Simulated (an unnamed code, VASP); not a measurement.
# NaTiF2: VASP beside the unnamed code

```
Ti Na F
1.0
     1.55299    2.63707   -0.00107
    -1.55842    2.64020    0.00695
    -1.57246    0.88782    6.19572
Ti Na F
1 1 2
Direct
  0.00180 0.99760 0.00303
  0.47828 0.98728 0.51647
  0.23116 0.45742 0.81215
  0.72958 0.57244 0.18379
```

Alike in both runs: task density of states; functional PBE; k mesh 7 × 7 × 3; occupations tetrahedron; no spin polarisation; Hubbard terms Ti d U = 3.24 eV.

```csv
,VASP,unnamed code
version,VASP 6.6.1,unnamed code
potentials or method,"VASP PAW PBE potentials, release 64 (Ti_sv, Na_pv, F)",PAW plane waves
plane-wave cutoff (eV),520,420
valence electrons in the cell,33,35
```

```tsv
	VASP	unnamed code	unnamed code less VASP
pressure (GPa)	16.0	17.5	+1.41
rms of the force components (eV/Å)	0.707	0.561	-0.1459
```

The programs project onto different local orbitals, so the same U acts differently. The two sets of potentials don't hold the same shells in valence. The unnamed code warned: «band_table_not_solved_further».

Caveats: an odd number of electrons without spin polarisation forces a metal; a magnetic or distorted state may lie lower; U without spin polarisation on a metal has little footing; tetrahedron occupations give inexact forces and stress in metals.
